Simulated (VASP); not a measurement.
VASP runs on Ba4Sb2O (space group I4/mmm) share one base input (PBEsol GGA, plane waves, VASP's PBE PAW potentials (set 64)) and change the settings named in each case.

### POSCAR
```
Ba4Sb2O
1
   -2.6566550000     2.6566550000     9.2012150000
    2.6566550000    -2.6566550000     9.2012150000
    2.6566550000     2.6566550000    -9.2012150000
Ba Sb O
4 2 1
Direct
  0.6706600000   0.6706600000   0.0000000000
  0.3293400000   0.3293400000   0.0000000000
  0.5000000000   0.0000000000   0.5000000000
  0.0000000000   0.5000000000   0.5000000000
  0.8625000000   0.8625000000   0.0000000000
  0.1375000000   0.1375000000   0.0000000000
  0.5000000000   0.5000000000   0.0000000000
```

### KPOINTS
```
Automatic mesh
0
Gamma
3 3 3
0 0 0
```

### INCAR
```
! general
SYSTEM =Ba4Sb2O
PREC   =Accurate
ENCUT  =400
LREAL  =F
LASPH  =T

! electronic loop
EDIFF  =1E-6
NELM   =100
ALGO   =Normal
LMAXMIX=4

! smearing
ISMEAR =0
SIGMA  =0.01

! functional
GGA    =PS

! ions
ISIF   =2

! output
LWAVE  =F
LCHARG =F
```

POTCAR, in this order: Ba_sv Sb O (PBE.64 set). Program: vasp_std.

| change | E (eV/atom) | P (GPa) | gap on the mesh (eV) |
|---|---|---|---|
| base run | -4.7740 | -1.80 | 0.64 |
| GGA removed, POTCAR Ba_sv Sb O (LDA.64 set) | -4.9958 | -2.98 | 0.62 |
| GGA_COMPAT = .FALSE., LNONCOLLINEAR = .TRUE., LSORBIT = .TRUE., MAGMOM = 0.0 0.0 0.0 0.0 0.0 0.0 0.0 0.0 0.0 0.0 0.0 0.0 0.0 0.0 0.0 0.0 0.0 0.0 0.0 0.0 0.0, program vasp_ncl | … | … | … |
| KPOINTS 2×2×2 Γ-centred mesh | … | … | … |

Task: Some entries are withheld; supply them.

Result: 
- KPOINTS 2×2×2 Γ-centred mesh, E (eV/atom): -4.7102
- KPOINTS 2×2×2 Γ-centred mesh, P (GPa): -1.46
- KPOINTS 2×2×2 Γ-centred mesh, gap on the mesh (eV): 0.52
- GGA_COMPAT = .FALSE., LNONCOLLINEAR = .TRUE., LSORBIT = .TRUE., MAGMOM = 0.0 0.0 0.0 0.0 0.0 0.0 0.0 0.0 0.0 0.0 0.0 0.0 0.0 0.0 0.0 0.0 0.0 0.0 0.0 0.0 0.0, program vasp_ncl, E (eV/atom): -4.9052
- GGA_COMPAT = .FALSE., LNONCOLLINEAR = .TRUE., LSORBIT = .TRUE., MAGMOM = 0.0 0.0 0.0 0.0 0.0 0.0 0.0 0.0 0.0 0.0 0.0 0.0 0.0 0.0 0.0 0.0 0.0 0.0 0.0 0.0 0.0, program vasp_ncl, P (GPa): -1.82
- GGA_COMPAT = .FALSE., LNONCOLLINEAR = .TRUE., LSORBIT = .TRUE., MAGMOM = 0.0 0.0 0.0 0.0 0.0 0.0 0.0 0.0 0.0 0.0 0.0 0.0 0.0 0.0 0.0 0.0 0.0 0.0 0.0 0.0 0.0, program vasp_ncl, gap on the mesh (eV): 0.46

Energies of different potentials or functionals have different zeros.

The structure comes from a computed database's Ba4Sb2O entry; how it stands against other phases isn't given here. The cell was not relaxed at this level. Energy, pressure and gap still change clearly between the 2×2×2 and 3×3×3 meshes, so the values on 3×3×3 aren't shown to be converged either, and the gap on so coarse a mesh can miss the true band edges.
